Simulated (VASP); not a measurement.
Computed with PBE GGA, VASP's PBE PAW potentials (set 64) (plane waves; VASP).

Input for VASP

File POSCAR:
```
GdN
1
    0.0000000000     2.4962250000     2.4962250000
    2.4900000000     0.0062250000     2.4900000000
    2.4900000000     2.4900000000     0.0062250000
Gd N
1 1
Direct
  0.0000000000   0.0000000000   0.0000000000
  0.5000000000   0.5000000000   0.5000000000
```

### KPOINTS
```
Automatic
0
gamma
 12 12 12
0 0 0
```

### INCAR
```
# general
SYSTEM  = GdN
PREC    = Accurate
ENCUT   = 600   # plane-wave cut-off (eV)
LREAL   = .FALSE.
LASPH   = .TRUE.

# electronic loop
EDIFF   = 1E-7   # SCF stop (eV)
NELM    = 100
ALGO    = Normal   # blocked Davidson
LMAXMIX = 6   # l cut-off of mixed one-centre charges

# smearing
ISMEAR  = 1
SIGMA   = 0.1

# functional
GGA     = PE

# ions
ISIF    = 2

# output
LWAVE   = .FALSE.
LCHARG  = .FALSE.
```

POTCAR, in this order: Gd_3 N (PBE.64 set). Program: vasp_std.

Output of the run:

OUTCAR:
```
 ion  position               nearest neighbor table
   1  0.000  0.000  0.000-   2 2.49   2 2.49   2 2.49   2 2.49   2 2.49   2 2.49
   2  0.500  0.500  0.500-   1 2.49   1 2.49   1 2.49   1 2.49   1 2.49   1 2.49
  LATTYP: Found a body centered orthorhombic cell.
 ALAT       =     3.5125882909
 B/A-ratio  =     1.0050125313
 C/A-ratio  =     1.4177579573
 Subroutine PRICEL returns:
 Original cell was already a primitive cell.
 Subroutine GETGRP returns: Found  8 space group operations
The static configuration has the point symmetry D_2h.
The dynamic configuration has the point symmetry D_2h.
 Subroutine INISYM returns: Found  8 space group operations
 Subroutine IBZKPT returns following result:
 Found    280 irreducible k-points:

 Following reciprocal coordinates:
            Coordinates               Weight
  0.000000  0.000000  0.000000      1.000000
  0.083333 -0.000000 -0.000000      4.000000
  0.166667  0.000000  0.000000      4.000000
  0.250000  0.000000  0.000000      4.000000
  0.333333 -0.000000 -0.000000      4.000000
  0.416667 -0.000000 -0.000000      4.000000
  0.500000  0.000000  0.000000      2.000000
  0.000000  0.083333  0.000000      4.000000
  0.083333  0.083333  0.000000      4.000000
  0.166667  0.083333  0.000000      8.000000
  0.250000  0.083333  0.000000      8.000000
  0.333333  0.083333 -0.000000      8.000000
  0.416667  0.083333 -0.000000      8.000000
  0.500000  0.083333 -0.000000      8.000000
 -0.416667  0.083333 -0.000000      8.000000
 -0.333333  0.083333  0.000000      8.000000
 -0.250000  0.083333  0.000000      8.000000
 -0.166667  0.083333  0.000000      8.000000
 -0.083333  0.083333  0.000000      8.000000
  0.000000  0.166667  0.000000      4.000000
  0.083333  0.166667  0.000000      8.000000
  0.166667  0.166667  0.000000      4.000000
  0.250000  0.166667 -0.000000      8.000000
  0.333333  0.166667  0.000000      8.000000
  0.416667  0.166667 -0.000000      8.000000
  0.500000  0.166667  0.000000      8.000000
 -0.416667  0.166667  0.000000      8.000000
 -0.333333  0.166667  0.000000      8.000000
 -0.250000  0.166667 -0.000000      8.000000
 -0.166667  0.166667 -0.000000      8.000000
 -0.083333  0.166667  0.000000      8.000000
  0.000000  0.250000  0.000000      4.000000
  0.083333  0.250000  0.000000      8.000000
  0.166667  0.250000  0.000000      8.000000
  0.250000  0.250000  0.000000      4.000000
  0.333333  0.250000  0.000000      8.000000
  0.416667  0.250000 -0.000000      8.000000
  0.500000  0.250000  0.000000      8.000000
 -0.416667  0.250000  0.000000      8.000000
 -0.333333  0.250000 -0.000000      8.000000
   k-points           NKPTS =    280   k-points in BZ     NKDIM =    280   number of bands    NBANDS=     11
   number of dos      NEDOS =    301   number of ions     NIONS =      2
   total plane-waves  NPLWV =  21952
   dimension x,y,z NGX =    28 NGY =   28 NGZ =   28
   dimension x,y,z NGXF=    56 NGYF=   56 NGZF=   56
   ions per type =               1   1
   PREC   = accura    normal or accurate (medium, high low for compatibility)
   ISTART =      0    job   : 0-new  1-cont  2-samecut
   ICHARG =      2    charge: 1-file 2-atom 10-const
   ISPIN  =      1    spin polarized calculation?
   LNONCOLLINEAR =      F non collinear calculations
   LSORBIT =      F    spin-orbit coupling
   INIWAV =      1    electr: 0-lowe 1-rand  2-diag
   ENCUT  =  600.0 eV  44.10 Ry    6.64 a.u.   7.05  7.03  7.03*2*pi/ulx,y,z
   NELM   =    100;   NELMIN=  2; NELMDL= -5     # of ELM steps
   EDIFF  = 0.1E-06   stopping-criterion for ELM
   LREAL  =      F    real-space projection
...
```

OSZICAR:
```
       N       E                     dE             d eps       ncg     rms          rms(c)
DAV:   1     0.504204594903E+02    0.50420E+02   -0.74490E+03  6168   0.132E+03
DAV:   2    -0.149294899107E+02   -0.65350E+02   -0.61297E+02  8056   0.257E+02
DAV:   3    -0.184346203876E+02   -0.35051E+01   -0.33866E+01  8271   0.474E+01
DAV:   4    -0.184869736172E+02   -0.52353E-01   -0.52334E-01  7787   0.506E+00
DAV:   5    -0.184878504163E+02   -0.87680E-03   -0.87644E-03  8240   0.568E-01    0.268E+01
DAV:   6    -0.163619265627E+02    0.21259E+01   -0.19164E+01  7451   0.274E+01    0.244E+01
DAV:   7    -0.161689938890E+02    0.19293E+00   -0.14855E+00  7200   0.807E+00    0.170E+01
DAV:   8    -0.161721559918E+02   -0.31621E-02   -0.13238E-01  6917   0.398E+00    0.660E+00
DAV:   9    -0.161662216998E+02    0.59343E-02   -0.19459E-02  7594   0.117E+00    0.519E-01
DAV:  10    -0.161664575217E+02   -0.23582E-03   -0.60946E-04  8383   0.232E-01    0.349E-01
DAV:  11    -0.161664521271E+02    0.53946E-05   -0.11365E-04  7922   0.844E-02    0.178E-02
DAV:  12    -0.161664526476E+02   -0.52050E-06   -0.69974E-06  7614   0.228E-02    0.154E-02
DAV:  13    -0.161664525031E+02    0.14449E-06   -0.17232E-06  8229   0.940E-03    0.398E-03
DAV:  14    -0.161664525949E+02   -0.91764E-07   -0.57947E-08  4936   0.249E-03
   1 F= -.16166453E+02 E0= -.16166469E+02  d E =0.483357E-04
```

OUTCAR:
```
------------------------ aborting loop because EDIFF is reached ----------------------------------------
  FORCE on cell =-STRESS in cart. coord.  units (eV):
  Direction    XX          YY          ZZ          XY          YZ          ZX
  --------------------------------------------------------------------------------------
  Total       -0.0053732     -0.0022761     -0.0022761      0.0000000     -0.1080734      0.0000000
  in kB       -0.2788165     -0.1181089     -0.1181089      0.0000000     -5.6079486      0.0000000
  external PRESSURE =      -0.1716781 kB  Pullay stress =       0.0000000 kB
  volume of cell :       30.88
      direct lattice vectors                 reciprocal lattice vectors
     0.000000000  2.496225000  2.496225000    -0.200803213  0.200302457  0.200302457
     2.490000000  0.006225000  2.490000000     0.200803213 -0.201306479  0.201306479
     2.490000000  2.490000000  0.006225000     0.200803213  0.201306479 -0.201306479
 POSITION                                       TOTAL-FORCE (eV/Angst)
 -----------------------------------------------------------------------------------
      0.00000      0.00000      0.00000        -0.000000     -0.000000      0.000000
      2.49000      2.49622      2.49622         0.000000      0.000000     -0.000000
 -----------------------------------------------------------------------------------
    total drift:                                0.000000      0.000000      0.000000
  FREE ENERGIE OF THE ION-ELECTRON SYSTEM (eV)
  ---------------------------------------------------
  free  energy   TOTEN  =       -16.1664525949 eV

  energy  without entropy=      -16.1665009305  energy(sigma->0) =      -16.16646871
```
(Selected blocks of OUTCAR.)

**OUTCAR**
```
 val. band max:        3.9609540209   @ k =   0.5000   0.5000   0.0000

 cond. band min:       3.9690148824   @ k =   0.0000   0.0000   0.0000


 Fermi energy:         3.9643600773

 k-point     1 :       0.0000    0.0000    0.0000
  band No.  band energies     occupation
      1     -15.8077      2.00000
      2     -15.8064      2.00000
      3     -15.8050      2.00000
      4      -8.8749      2.00000
      5       3.9690      0.92131
      6       3.9782      0.76806
      7       3.9877      0.61716
      8       6.9426      0.00000
      9       6.9734      0.00000
     10       7.0083      0.00000
     11       7.6696      0.00000

 k-point     2 :       0.0833   -0.0000   -0.0000
  band No.  band energies     occupation
      1     -15.9099      2.00000
      2     -15.8133      2.00000
      3     -15.8117      2.00000
      4      -8.7390      2.00000
      5       3.5008      2.00000
      6       3.7203      2.00301
      7       3.7352      2.00557
      8       7.0151      0.00000
      9       7.1460      0.00000
     10       7.1879      0.00000
     11       8.1124      0.00000

 k-point     3 :       0.1667    0.0000    0.0000
  band No.  band energies     occupation
      1     -16.1735      2.00000
      2     -15.8306      2.00000
      3     -15.8298      2.00000
      4      -8.3807      2.00000
      5       2.5337      2.00000
      6       3.1566      2.00000
      7       3.1759      2.00000
      8       7.1724      0.00000
      9       7.6363      0.00000
     10       7.6792      0.00000
     11       9.1153      0.00000

 k-point     4 :       0.2500    0.0000    0.0000
  band No.  band energies     occupation
      1     -16.5017      2.00000
      2     -15.8543      2.00000
      3     -15.8541      2.00000
      4      -7.9132      2.00000
      5       1.5282      2.00000
      6       2.5605      2.00000
      7       2.5837      2.00000
      8       7.5348      0.00000
      9       8.3681      0.00000
...
```

The 4f electrons are frozen in the core of the lanthanide potential, so 4f levels, which can set the real gap, and their magnetism are missing.

The compound is GdN in the rock salt structure. This cell was strained or had an atom moved on purpose.
